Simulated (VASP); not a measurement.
CsH (space group Fm-3m): the measured cell of entry 9008622 of the Crystallography Open Database is

```yaml
crystal:
  lattice:
    - [0.00000, 3.18800, 3.18800]
    - [3.18800, 0.00000, 3.18800]
    - [3.18800, 3.18800, 0.00000]
  atoms:
    - { symbol: Cs, position: [0.00000, 0.00000, 0.00000] }
    - { symbol: H, position: [0.50000, 0.50000, 0.50000] }
```

The numbers are results of r2SCAN+rVV10, VASP's PBE PAW potentials (set 64) (plane waves; VASP), not measurements. Numerical set-up: 400 eV cut-off, 8×8×8 Γ-centred mesh, tetrahedra with Blöchl corrections, potentials Cs_sv H.

The calculation is for a static lattice at zero pressure; the measurement, whose temperature isn't given here, holds thermal and zero-point expansion. The entry's conditions were not checked, so it may have been measured under pressure.

Problem. How far does the relaxed conventional cell lie from the measured one?

Solution. 
```tsv
	measured	computed	difference
a (Å)	6.376	6.280	-1.5 %
V (Å³/atom)	32.40	30.96	-4.4 %
```

The structure comes from a measured CsH entry (Fm-3m) of the Crystallography Open Database, whose conditions weren't checked. It was relaxed first. Symmetry was kept, so distortions that lower it aren't found.
